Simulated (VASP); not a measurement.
Output of a VASP run:

File OUTCAR:
```
 ion  position               nearest neighbor table
   1  0.667  0.333  0.405-   3 3.26   3 3.26   3 3.26
   2  0.333  0.667  0.595-   3 3.26   3 3.26   3 3.26
   3  0.000  0.000  0.500-   1 3.26   2 3.26   1 3.26   2 3.26   1 3.26   2 3.26
  LATTYP: Found a hexagonal cell.
 ALAT       =     4.5815994634
 C/A-ratio  =     4.3880245731
 Subroutine PRICEL returns:
 Original cell was already a primitive cell.
 Subroutine GETGRP returns: Found 12 space group operations
The static configuration has the point symmetry D_3d.
The dynamic configuration has the point symmetry D_3d.
 Subroutine INISYM returns: Found 12 space group operations
 Subroutine IBZKPT returns following result:
 Found     19 irreducible k-points:

 Following reciprocal coordinates:
            Coordinates               Weight
  0.000000  0.000000  0.000000      1.000000
  0.083333 -0.000000  0.000000      6.000000
  0.166667  0.000000  0.000000      6.000000
  0.250000 -0.000000  0.000000      6.000000
  0.333333  0.000000  0.000000      6.000000
  0.416667 -0.000000  0.000000      6.000000
  0.500000 -0.000000  0.000000      3.000000
  0.083333  0.083333  0.000000      6.000000
  0.166667  0.083333  0.000000     12.000000
  0.250000  0.083333  0.000000     12.000000
  0.333333  0.083333  0.000000     12.000000
  0.416667  0.083333  0.000000     12.000000
  0.166667  0.166667  0.000000      6.000000
  0.250000  0.166667  0.000000     12.000000
  0.333333  0.166667  0.000000     12.000000
  0.416667  0.166667  0.000000      6.000000
  0.250000  0.250000  0.000000      6.000000
  0.333333  0.250000  0.000000     12.000000
  0.333333  0.333333  0.000000      2.000000
   k-points           NKPTS =     19   k-points in BZ     NKDIM =     19   number of bands    NBANDS=     18
   number of dos      NEDOS =    301   number of ions     NIONS =      3
   total plane-waves  NPLWV =  56448
   dimension x,y,z NGX =    24 NGY =   24 NGZ =   98
   dimension x,y,z NGXF=    48 NGYF=   48 NGZF=  196
   ions per type =               2   1
   PREC   = normal    normal or accurate (medium, high low for compatibility)
   ISTART =      1    job   : 0-new  1-cont  2-samecut
   ICHARG =      0    charge: 1-file 2-atom 10-const
   ISPIN  =      1    spin polarized calculation?
   LNONCOLLINEAR =      F non collinear calculations
   LSORBIT =      F    spin-orbit coupling
   INIWAV =      1    electr: 0-lowe 1-rand  2-diag
   ENCUT  =  400.0 eV  29.40 Ry    5.42 a.u.   7.47  7.47 32.78*2*pi/ulx,y,z
   NELM   =    100;   NELMIN=  4; NELMDL=  0     # of ELM steps
   EDIFF  = 0.1E-05   stopping-criterion for ELM
   LREAL  =      F    real-space projection
   NLSPLINE    = F    spline interpolate recip. space projectors
   LMAXMIX     =    4 max onsite mixed and CHGCAR
   VOSKOWN=      0    Vosko Wilk Nusair interpolation
   EDIFFG = 0.1E-04   stopping-criterion for IOM
   NSW    =      0    number of steps for IOM
   NBLOCK =      1;   KBLOCK =      1    inner block; outer block
   IBRION =     -1    ionic relax: 0-MD 1-quasi-New 2-CG
   NFREE  =      0    steps in history (QN), initial steepest desc. (CG)
   ISIF   =      2    stress and relaxation
   ISYM   =      2    0-nonsym 1-usesym 2-fastsym
   TEIN   =    0.0    initial temperature
   TEBEG  =    0.0;   TEEND  =   0.0 temperature during run
   SMASS  =  -3.00    Nose mass-parameter (am)
   PSTRESS=    0.0 pullay stress
   NELECT =      28.0000    total number of electrons
   EFERMI =   0.00;   METHOD = LEGACY
   ISMEAR =     0;   SIGMA  =   0.05  broadening in eV -4-tet -1-fermi 0-gaus
   IALGO  =     38    algorithm
   LDIAG  =      T    sub-space diagonalisation (order eigenvalues)
   IMIX   =      4    mixing-type and parameters
     AMIX     =   0.40;   BMIX     =  1.00
     AMIX_MAG =   1.60;   BMIX_MAG =  1.00
     AMIN     =   0.10
   GGA     = BO    functional components
   VOSKOWN =     0    Vosko Wilk Nusair interpolation
   LHFCALC =     F    Hartree Fock is set to
...
```

### OSZICAR
```
       N       E                     dE             d eps       ncg     rms          rms(c)
DAV:   1    -0.727801736190E+01   -0.72780E+01   -0.56643E+01  1062   0.615E-01    0.623E+00
DAV:   2    -0.290742844191E+01    0.43706E+01   -0.42001E+02   756   0.157E+01    0.314E+00
DAV:   3    -0.234823431621E+01    0.55919E+00   -0.37252E-01   944   0.305E+00    0.160E+00
DAV:   4    -0.202426873184E+01    0.32397E+00   -0.30215E-01   758   0.209E+00    0.104E+00
DAV:   5    -0.184402418823E+01    0.18024E+00   -0.59817E-02   856   0.943E-01    0.774E-01
DAV:   6    -0.158506405905E+01    0.25896E+00   -0.76354E-02   742   0.890E-01    0.386E-01
DAV:   7    -0.155100109209E+01    0.34063E-01   -0.28948E-03   858   0.249E-01    0.361E-01
DAV:   8    -0.149053740895E+01    0.60464E-01   -0.28425E-03   726   0.177E-01    0.326E-01
DAV:   9    -0.142565266811E+01    0.64885E-01   -0.37584E-03   776   0.193E-01    0.294E-01
DAV:  10    -0.139166661942E+01    0.33986E-01   -0.12648E-03   806   0.111E-01    0.268E-01
DAV:  11    -0.133964375637E+01    0.52023E-01   -0.36095E-03   762   0.175E-01    0.219E-01
DAV:  12    -0.132766014890E+01    0.11984E-01   -0.36864E-04   878   0.687E-02    0.206E-01
DAV:  13    -0.131969468698E+01    0.79655E-02   -0.12252E-04   758   0.319E-02    0.197E-01
DAV:  14    -0.128631429742E+01    0.33380E-01   -0.32422E-03   736   0.169E-01    0.154E-01
DAV:  15    -0.127614740822E+01    0.10167E-01   -0.54262E-04   838   0.810E-02    0.138E-01
DAV:  16    -0.126963088980E+01    0.65165E-02   -0.26065E-04   748   0.570E-02    0.123E-01
DAV:  17    -0.124964278061E+01    0.19988E-01   -0.56126E-03   744   0.224E-01    0.638E-02
DAV:  18    -0.124629867077E+01    0.33441E-02   -0.12614E-03   848   0.118E-01    0.381E-02
DAV:  19    -0.124590273569E+01    0.39594E-03   -0.54386E-04   796   0.763E-02    0.213E-02
DAV:  20    -0.124665080542E+01   -0.74807E-03   -0.37263E-04   850   0.610E-02    0.702E-03
DAV:  21    -0.124697536964E+01   -0.32456E-03   -0.53231E-05   792   0.472E-02    0.488E-03
DAV:  22    -0.124700054442E+01   -0.25175E-04   -0.17690E-05   612   0.309E-02    0.394E-03
DAV:  23    -0.124708583014E+01   -0.85286E-04   -0.39582E-05   866   0.385E-02    0.263E-03
DAV:  24    -0.124701698300E+01    0.68847E-04   -0.63645E-05   700   0.414E-02    0.561E-04
DAV:  25    -0.124698529186E+01    0.31691E-04   -0.19964E-05   840   0.347E-02    0.418E-04
DAV:  26    -0.124684797281E+01    0.13732E-03   -0.27894E-05   692   0.647E-02    0.419E-04
DAV:  27    -0.124684637610E+01    0.15967E-05   -0.21450E-05   688   0.431E-02    0.325E-04
DAV:  28    -0.124685019635E+01   -0.38202E-05   -0.92866E-06   702   0.334E-02    0.318E-04
DAV:  29    -0.124679682159E+01    0.53375E-04   -0.12333E-05   716   0.305E-02    0.243E-04
DAV:  30    -0.124681410774E+01   -0.17286E-04   -0.93494E-06   696   0.327E-02    0.194E-04
DAV:  31    -0.124680458740E+01    0.95203E-05   -0.92807E-06   692   0.350E-02    0.135E-04
DAV:  32    -0.124681757466E+01   -0.12987E-04   -0.99309E-06   696   0.331E-02    0.191E-04
DAV:  33    -0.124684724858E+01   -0.29674E-04   -0.14617E-05   720   0.400E-02    0.214E-04
DAV:  34    -0.124685503685E+01   -0.77883E-05   -0.13578E-05   736   0.378E-02    0.171E-04
DAV:  35    -0.124685899134E+01   -0.39545E-05   -0.15500E-05   684   0.347E-02    0.164E-04
DAV:  36    -0.124686008249E+01   -0.10912E-05   -0.11348E-05   684   0.334E-02    0.151E-04
DAV:  37    -0.124686106628E+01   -0.98379E-06   -0.95171E-06   684   0.316E-02
   1 F= -.12468611E+01 E0= -.12468611E+01  d E =-.100810E-14
```

File OUTCAR:
```
------------------------ aborting loop because EDIFF is reached ----------------------------------------
  FORCE on cell =-STRESS in cart. coord.  units (eV):
  Direction    XX          YY          ZZ          XY          YZ          ZX
  --------------------------------------------------------------------------------------
  Total       -0.0904785     -0.0904785     -0.0498594     -0.0000000     -0.0000000      0.0000000
  in kB       -0.3966477     -0.3966478     -0.2185780     -0.0000000     -0.0000000      0.0000000
  external PRESSURE =      -0.3372912 kB  Pullay stress =       0.0000000 kB
  volume of cell :      365.47
      direct lattice vectors                 reciprocal lattice vectors
     4.581599463  0.000000000  0.000000000     0.218264387  0.126014998  0.000000000
    -2.290799732  3.967781686  0.000000000     0.000000000  0.252029995  0.000000000
     0.000000000  0.000000000 20.104171030     0.000000000  0.000000000  0.049740922
  FREE ENERGIE OF THE ION-ELECTRON SYSTEM (eV)
  ---------------------------------------------------
  free  energy   TOTEN  =        -1.2468610663 eV

  energy  without entropy=       -1.2468610663  energy(sigma->0) =       -1.24686107

 total charge

# of ion       s       p       d       tot
------------------------------------------
    1        1.521   2.762   0.009   4.292
    2        1.521   2.762   0.009   4.292
    3        1.490   0.480   9.833  11.803
--------------------------------------------------
tot          4.532   6.004   9.851  20.387
```
(Selected blocks of OUTCAR.)

POSCAR:
```
PbI2 monolayer
1
    4.5815994634    -0.0000000000    -0.0000000000
   -2.2907997316     3.9677816862     0.0000000000
    0.0000000000     0.0000000000    20.1041710297
I Pb
2 1
Direct
  0.6666670000   0.3333330000   0.4048747089
  0.3333330000   0.6666670000   0.5951252911
  0.0000000000   0.0000000000   0.5000000000
```

Q: Reconstruct the remaining input files.

A: This is not unique; one that fits is the input of the run itself, optB88-vdW, plane waves, VASP's PBE PAW potentials (set 64).

### INCAR
```
! general
SYSTEM   = PbI2 monolayer
PREC     = Normal
ENCUT    = 400   ! plane-wave cut-off (eV)
LREAL    = F
LASPH    = T

! electronic loop
EDIFF    = 1E-6
NELM     = 100   ! most electronic steps
NELMIN   = 4
ALGO     = Normal
LMAXMIX  = 4

! smearing
ISMEAR   = 0   ! Gaussian
SIGMA    = 0.05

! functional
GGA      = BO
LUSE_VDW = T
AGGAC    = 0.0
PARAM1   = 0.1833333333
PARAM2   = 0.22

! output
LWAVE    = F
LCHARG   = F
LORBIT   = 11   ! lm-projected
LVHAR    = T
```

### KPOINTS
```
K-points
0
Gamma
 12 12 1
```

POTCAR, in this order: I Pb_d (PBE.64 set). Program: vasp_std. Read from the step before: WAVECAR.

The cell is a sheet with vacuum, built from PbI2 (1T layered).
